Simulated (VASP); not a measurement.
Data:

```
CELL_PARAMETERS angstrom
     10.12538     0.00000     0.00000
      0.00000    10.12538     0.00000
      0.00000     0.00000    10.12538
ATOMIC_POSITIONS crystal
  Hf 0.49959 0.99954 0.99956
  Hf 0.75090 0.25103 0.99924
  Hf 0.75105 0.99896 0.25116
  Hf 0.99984 0.99985 0.99998
  Hf 0.24864 0.24880 0.99973
  Hf 0.50064 0.50066 0.00020
  Hf 0.75041 0.75012 0.99978
  Hf 0.24858 0.99910 0.24893
  Hf 0.50487 0.24416 0.24488
  Hf 0.74992 0.50136 0.24872
  Hf 0.50081 0.99966 0.50103
  Hf 0.74972 0.24868 0.50130
  Hf 0.75016 0.99990 0.75009
  Hf 0.99975 0.49961 0.99977
  Hf 0.25086 0.75097 0.99925
  Hf 0.99916 0.24868 0.24884
  Hf 0.24515 0.50493 0.24498
  Hf 0.50145 0.75009 0.24886
  Hf 0.99950 0.99969 0.49929
  Hf 0.24447 0.24493 0.50507
  Hf 0.50562 0.50543 0.50647
  Hf 0.75084 0.75116 0.49926
  Hf 0.25092 0.99914 0.75093
  Hf 0.50122 0.24834 0.75027
  Hf 0.75098 0.49912 0.75143
  Hf 0.99922 0.75069 0.25102
  Hf 0.99949 0.50075 0.50098
  Hf 0.24864 0.74994 0.50133
  Hf 0.99875 0.25112 0.75097
  Hf 0.24823 0.50136 0.75063
  Hf 0.49932 0.75104 0.75123
  Hf 0.99963 0.75050 0.75037
  O  0.62518 0.12434 0.12341
  O  0.87330 0.37446 0.37464
  O  0.87642 0.37475 0.12402
  O  0.12416 0.62693 0.37431
  O  0.87560 0.12520 0.37563
  O  0.12343 0.37458 0.62746
  O  0.12439 0.12583 0.12432
  O  0.37644 0.37454 0.13590
  O  0.62697 0.62694 0.37511
  O  0.62364 0.62496 0.12461
  O  0.87518 0.87446 0.37489
  O  0.87563 0.87475 0.12422
  O  0.12370 0.12409 0.37429
  O  0.37566 0.13837 0.37662
  O  0.62642 0.37469 0.62784
  O  0.60834 0.37470 0.37648
  O  0.87492 0.62537 0.62524
  O  0.87653 0.62550 0.37572
  O  0.12531 0.87444 0.62486
  O  0.62388 0.12524 0.62422
  O  0.87524 0.37457 0.87476
  O  0.87545 0.37490 0.62425
  O  0.12543 0.62491 0.87418
  O  0.87541 0.12477 0.87570
  O  0.12412 0.37453 0.12480
  O  0.12351 0.62611 0.12363
  O  0.37520 0.87378 0.37477
  O  0.37573 0.87429 0.12410
  O  0.62673 0.12400 0.37422
  O  0.13524 0.37514 0.37625
  O  0.37497 0.62695 0.62761
  O  0.37605 0.61123 0.37622
  O  0.62466 0.87451 0.62507
  O  0.62437 0.87498 0.37557
  O  0.87482 0.12603 0.62484
  O  0.12351 0.12470 0.62491
  O  0.37530 0.37457 0.87332
  O  0.37523 0.37446 0.60904
  O  0.62459 0.62517 0.87493
  O  0.62516 0.62616 0.62542
  O  0.87499 0.87466 0.87479
  O  0.87578 0.87504 0.62511
  O  0.12509 0.12574 0.87460
  O  0.37553 0.12524 0.87638
  O  0.62710 0.37413 0.12471
  O  0.62437 0.37458 0.87688
  O  0.87448 0.62490 0.12607
  O  0.87588 0.62569 0.87599
  O  0.12531 0.87498 0.12576
  O  0.12411 0.87448 0.37578
  O  0.37465 0.12408 0.62748
  O  0.12416 0.62521 0.62371
  O  0.37516 0.87468 0.87472
  O  0.37567 0.87479 0.62434
  O  0.62437 0.12584 0.87450
  O  0.12417 0.37449 0.87666
  O  0.37474 0.62708 0.12463
  O  0.37571 0.62550 0.87685
  O  0.62440 0.87420 0.12574
  O  0.62502 0.87499 0.87583
  O  0.87518 0.12579 0.12559
  O  0.12410 0.87464 0.87570
  O  0.37494 0.12396 0.12459
```
Cell charge -1.

All values below come from PBE GGA, VASP's PBE PAW potentials (set 64) (plane waves; VASP). Run with PREC = Normal, LREAL = Auto, ISYM = 0, NELECT = 507.0, EDIFF = 1E-5, 400 eV cut-off, 1×1×1 Γ-centred mesh, Gaussian smearing of 0.050 eV, potentials Hf O. Starting moments (MAGMOM): 95*0.0316. The cell's moment is fixed (NUPDOWN = 3). This is an imposed high-spin state, not the ground state: in the relaxed cell the lowest empty spin-down level (7.85 eV) lies below the highest filled spin-up level (8.37 eV).

At this cut-off the stress carries a Pulay error, which pulls relaxed volumes low. The cell is charged, with a uniform compensating background. The supercell is sampled at Γ alone, which is coarse: total energies, pressure and levels can be off, energies of defects by several tenths of an eV.

Q: The ions are relaxed in the fixed cubic cell. Predict a relaxed structure. (The start is nearly symmetric, so the oxygens can distort along other, equivalent axes too; the answer is one of several.)

A: 
```
CELL_PARAMETERS angstrom
     10.12538     0.00000     0.00000
      0.00000    10.12538     0.00000
      0.00000     0.00000    10.12538
ATOMIC_POSITIONS crystal
  Hf 0.49650 0.99985 0.99740
  Hf 0.74966 0.25113 0.99773
  Hf 0.75079 0.99814 0.24754
  Hf 0.00068 0.99967 0.00051
  Hf 0.24797 0.25028 0.99912
  Hf 0.49882 0.49995 0.99977
  Hf 0.75074 0.74837 0.00085
  Hf 0.24913 0.99812 0.24994
  Hf 0.50412 0.24303 0.24390
  Hf 0.74779 0.50189 0.24855
  Hf 0.49971 0.00153 0.49959
  Hf 0.74708 0.25077 0.49922
  Hf 0.75174 0.99914 0.75274
  Hf 0.00177 0.49873 0.00144
  Hf 0.25209 0.74960 0.00047
  Hf 0.99817 0.24999 0.24823
  Hf 0.24808 0.50307 0.24828
  Hf 0.50139 0.74999 0.24974
  Hf 0.99635 0.99885 0.49675
  Hf 0.24291 0.24236 0.50478
  Hf 0.50685 0.50614 0.50674
  Hf 0.75131 0.75298 0.50131
  Hf 0.24710 0.99785 0.75079
  Hf 0.49932 0.25015 0.74769
  Hf 0.75183 0.50340 0.75184
  Hf 0.00032 0.75035 0.25125
  Hf 0.99918 0.49951 0.49844
  Hf 0.25028 0.74808 0.50082
  Hf 0.99643 0.24953 0.75014
  Hf 0.24783 0.50037 0.74650
  Hf 0.50114 0.75375 0.75150
  Hf 0.00155 0.74847 0.75101
  O  0.61249 0.12486 0.10593
  O  0.86078 0.37471 0.35833
  O  0.88827 0.37231 0.10729
  O  0.13664 0.63111 0.35725
  O  0.88845 0.13120 0.39187
  O  0.13627 0.36693 0.64440
  O  0.11142 0.12786 0.10874
  O  0.38768 0.37489 0.11706
  O  0.63641 0.62632 0.36312
  O  0.61241 0.62395 0.11143
  O  0.86347 0.87439 0.35943
  O  0.88759 0.87316 0.10861
  O  0.13687 0.12758 0.35846
  O  0.38908 0.13869 0.39205
  O  0.63593 0.37928 0.64099
  O  0.59627 0.36910 0.38872
  O  0.86586 0.62748 0.64189
  O  0.88760 0.63005 0.39310
  O  0.13991 0.86619 0.64255
  O  0.60642 0.13554 0.60424
  O  0.85993 0.36981 0.85707
  O  0.88767 0.37170 0.60686
  O  0.14011 0.62812 0.85816
  O  0.88695 0.12477 0.89129
  O  0.13782 0.37133 0.14185
  O  0.11383 0.62633 0.10944
  O  0.36236 0.86936 0.35906
  O  0.38859 0.87264 0.10939
  O  0.64025 0.12620 0.35611
  O  0.12375 0.37691 0.39164
  O  0.36727 0.62669 0.64223
  O  0.38225 0.61144 0.38885
  O  0.63674 0.87891 0.64070
  O  0.61178 0.87128 0.39207
  O  0.85709 0.12928 0.64077
  O  0.10845 0.12279 0.61020
  O  0.36191 0.37463 0.85567
  O  0.38382 0.37087 0.59171
  O  0.63862 0.62856 0.86110
  O  0.61682 0.63448 0.61323
  O  0.86253 0.86869 0.85852
  O  0.88900 0.87232 0.61029
  O  0.13743 0.12856 0.85876
  O  0.38833 0.13145 0.89193
  O  0.64111 0.36864 0.14094
  O  0.61001 0.37197 0.89178
  O  0.86232 0.62876 0.14323
  O  0.88897 0.62539 0.89254
  O  0.13793 0.87129 0.14199
  O  0.11301 0.87280 0.39270
  O  0.35866 0.12681 0.64368
  O  0.11625 0.62199 0.60786
  O  0.36320 0.87469 0.85980
  O  0.38851 0.87129 0.60792
  O  0.63707 0.12969 0.85469
  O  0.11055 0.37186 0.89156
  O  0.36190 0.63070 0.14154
  O  0.39033 0.63062 0.89232
  O  0.63871 0.86779 0.14285
  O  0.61396 0.87340 0.89286
  O  0.86154 0.12918 0.14156
  O  0.11245 0.87237 0.89190
  O  0.36088 0.12689 0.14066
```
Cell charge -1. The cell ends with 3.00 μB, on the first 30 sites 0.04 0.06 0.04 0.03 0.09 0.04 0.07 0.05 0.16 0.04 0.07 0.09 0.03 0.04 0.08 0.09 0.23 0.08 0.03 0.12 0.04 0.09 0.04 0.07 0.04 0.08 0.04 0.08 0.06 0.03 μB.

Q: How much energy does the relaxation gain?

A: The energy (σ→0) changes by -25.0 meV/atom, in 78 ionic steps. Oxygens shift throughout the cell, so the gain includes the distortion of the unstable cubic host and isn't the vacancy's relaxation alone. The first 25 steps:

```json
[
 {"step": "1", "E(σ→0) (eV)": "-949.5110", "max force (eV/Å)": "0.099", "pressure (GPa)": "-3.44", "volume (Å³)": "1038.09"},
 {"step": "2", "E(σ→0) (eV)": "-949.5213", "max force (eV/Å)": "0.164", "pressure (GPa)": "-3.42", "volume (Å³)": "1038.09"},
 {"step": "3", "E(σ→0) (eV)": "-949.5231", "max force (eV/Å)": "0.184", "pressure (GPa)": "-3.41", "volume (Å³)": "1038.09"},
 {"step": "4", "E(σ→0) (eV)": "-949.5303", "max force (eV/Å)": "0.151", "pressure (GPa)": "-3.41", "volume (Å³)": "1038.09"},
 {"step": "5", "E(σ→0) (eV)": "-949.5452", "max force (eV/Å)": "0.224", "pressure (GPa)": "-3.36", "volume (Å³)": "1038.09"},
 {"step": "6", "E(σ→0) (eV)": "-949.5438", "max force (eV/Å)": "0.363", "pressure (GPa)": "-3.22", "volume (Å³)": "1038.09"},
 {"step": "7", "E(σ→0) (eV)": "-949.5496", "max force (eV/Å)": "0.266", "pressure (GPa)": "-3.31", "volume (Å³)": "1038.09"},
 {"step": "8", "E(σ→0) (eV)": "-949.5537", "max force (eV/Å)": "0.263", "pressure (GPa)": "-3.31", "volume (Å³)": "1038.09"},
 {"step": "9", "E(σ→0) (eV)": "-949.5657", "max force (eV/Å)": "0.250", "pressure (GPa)": "-3.29", "volume (Å³)": "1038.09"},
 {"step": "10", "E(σ→0) (eV)": "-949.5892", "max force (eV/Å)": "0.253", "pressure (GPa)": "-3.20", "volume (Å³)": "1038.09"},
 {"step": "11", "E(σ→0) (eV)": "-949.6347", "max force (eV/Å)": "0.339", "pressure (GPa)": "-3.03", "volume (Å³)": "1038.09"},
 {"step": "12", "E(σ→0) (eV)": "-949.7007", "max force (eV/Å)": "0.676", "pressure (GPa)": "-2.54", "volume (Å³)": "1038.09"},
 {"step": "13", "E(σ→0) (eV)": "-949.5540", "max force (eV/Å)": "1.354", "pressure (GPa)": "-0.91", "volume (Å³)": "1038.09"},
 {"step": "14", "E(σ→0) (eV)": "-949.7079", "max force (eV/Å)": "0.767", "pressure (GPa)": "-2.33", "volume (Å³)": "1038.09"},
 {"step": "15", "E(σ→0) (eV)": "-949.7134", "max force (eV/Å)": "0.775", "pressure (GPa)": "-2.30", "volume (Å³)": "1038.09"},
 {"step": "16", "E(σ→0) (eV)": "-949.7295", "max force (eV/Å)": "0.797", "pressure (GPa)": "-2.20", "volume (Å³)": "1038.09"},
 {"step": "17", "E(σ→0) (eV)": "-949.7599", "max force (eV/Å)": "0.838", "pressure (GPa)": "-2.00", "volume (Å³)": "1038.09"},
 {"step": "18", "E(σ→0) (eV)": "-949.8112", "max force (eV/Å)": "0.913", "pressure (GPa)": "-1.62", "volume (Å³)": "1038.09"},
 {"step": "19", "E(σ→0) (eV)": "-949.8474", "max force (eV/Å)": "1.183", "pressure (GPa)": "-0.68", "volume (Å³)": "1038.09"},
 {"step": "20", "E(σ→0) (eV)": "-949.9382", "max force (eV/Å)": "1.271", "pressure (GPa)": "-0.31", "volume (Å³)": "1038.09"},
 {"step": "21", "E(σ→0) (eV)": "-950.0429", "max force (eV/Å)": "1.470", "pressure (GPa)": "0.46", "volume (Å³)": "1038.09"},
 {"step": "22", "E(σ→0) (eV)": "-950.2075", "max force (eV/Å)": "1.317", "pressure (GPa)": "0.45", "volume (Å³)": "1038.09"},
 {"step": "23", "E(σ→0) (eV)": "-950.5992", "max force (eV/Å)": "1.172", "pressure (GPa)": "0.42", "volume (Å³)": "1038.09"},
 {"step": "24", "E(σ→0) (eV)": "-950.9089", "max force (eV/Å)": "1.038", "pressure (GPa)": "0.66", "volume (Å³)": "1038.09"},
 {"step": "25", "E(σ→0) (eV)": "-951.0641", "max force (eV/Å)": "0.801", "pressure (GPa)": "0.71", "volume (Å³)": "1038.09"}
]
```

The cell is a supercell with a defect, built from HfO2 (fluorite, the high-temperature cubic form, which is unstable at 0 K; the monoclinic form is the stable one): vac_O, charge -1.
